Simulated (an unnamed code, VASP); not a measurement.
## Two plane-wave programs on WSeS

The input INCAR:

```
SYSTEM = WSeS
ALGO     = Fast           ! electronic algorithm
DIPOL    = 0.5 0.5 0.424
EDIFF    = 1E-6           ! SCF threshold, eV
ENCUT    = 520            ! plane-wave cutoff, eV
GGA      = PS             ! functional
IDIPOL   = 3            
ISIF     = 2              ! what is computed and relaxed
ISMEAR   = 0              ! smearing method
IVDW     = 13             ! dispersion correction
LASPH    = .TRUE.         ! aspherical terms in the spheres
LCHARG   = .FALSE.        ! write CHGCAR
LDIPOL   = .TRUE.       
LREAL    = .FALSE.        ! projectors in reciprocal space
LWAVE    = .FALSE.        ! write WAVECAR
NBANDS   = 20             ! bands
NELM     = 100            ! most SCF steps
PREC     = Accurate       ! precision mode
SIGMA    = 0.04           ! smearing width, eV
```

The input KPOINTS:

```
k-points
0
G
  12 12 1
  0 0 0
```

POSCAR

```
WSeS
1.0
    3.1955473549      0.0000000000      0.0000000000
   -1.5977736775      2.7674251884      0.0000000000
    0.0000000000      0.0000000000     21.4000000000
S W Se
1 1 1
Direct
    0.6666666667      0.3333333333      0.3491766458
    0.3333333333      0.6666666667      0.4209472456
    0.6666666667      0.3333333333      0.5008059784
```

Input for the unnamed code:

```yaml
crystal:
  lattice:
    - [3.1955473549, 0.0, 0.0]
    - [-1.5977736775, 2.7674251884, 0.0]
    - [0.0, 0.0, 21.4]
  atoms:
    - { symbol: S, position: [0.6666666667, 0.3333333333, 0.3491766458] }
    - { symbol: W, position: [0.3333333333, 0.6666666667, 0.4209472456] }
    - { symbol: Se, position: [0.6666666667, 0.3333333333, 0.5008059784] }
basis:
  ecutwfc: 420
kpoints:
  mp_grid: { grid: [12, 12, 1] }
hamiltonian:
  xc: pbesol
  dispersion: d4
  pseudopotentials: { kind: paw, paw: { folder: soft_1 } }
scf:
  occupations: { method: gaussian, width: 0.04 }
  n_extra_bands: 7
  max_iter: 160
output:
  forces: true
  eigenvalues: true
  write_density: true
  write_potential: true
  elf: true
  volumetric_format: npy
efield:
  axis: 3
  dipole_correction: true
```

Alike in both runs: task single point; functional PBEsol; dispersion D4; k mesh 12 × 12 × 1; occupations gaussian, width 0.04 eV; no spin polarisation.

|  | VASP | unnamed code |
| --- | --- | --- |
| version | VASP 6.6.1 | unnamed code |
| potentials or method | VASP PAW PBE potentials, release 64 (S, W_sv, Se) | scalar-relativistic, plane waves, PAW |
| plane-wave cutoff (eV) | 520 | 420 |
| valence electrons in the cell | 26 | 36 |

The unnamed code gave:

| Item | Value |
| --- | --- |
| gap on the k mesh at the Fermi level (eV) | 1.81 |
| least direct gap on the mesh (eV) | 1.88 |
| rms of the force components (eV/Å) | 0.005 |

**Question.** Which values does VASP return?

**Answer.** gap on the k mesh at the Fermi level (eV): 1.81; least direct gap on the mesh (eV): 1.88; rms of the force components (eV/Å): 0.020.

Atom by atom the forces differ by 0.025 eV/Å (rms over components). The functional is the same, so the differences come from potentials, cutoffs and numerics. The two sets of potentials don't hold the same shells in valence. The unnamed code warned: «pseudo_functional_mismatch».

Caveats: the PAW data sets were made with another functional, which shifts forces and pressure a little (VASP); spin-orbit coupling is left out, which moves the levels of the heavy elements. Expect the measured gap to be larger: semilocal functionals such as PBEsol lack the derivative discontinuity.

Run times:

|  | unnamed code | VASP |
| --- | --- | --- |
| wall time | 5.6 s | not given |
| run on | 2 threads | 1 core |
| processor | Intel Xeon 6975P-C (Granite Rapids) | Intel Xeon Platinum 8559C (Emerald Rapids) |
| launch command | `dft run input.yaml --threads 2 --pin off --max-ram 5120MiB --backend cpu --events-out ev --progress --plain --runs-dir out` | `mpirun -np 1 vasp_std > vasp.out` |

Each run was timed once on a shared host, so it is rough. A run may also have computed things that aren't shown. The unnamed code was a development build. These times show the scale of the cost.
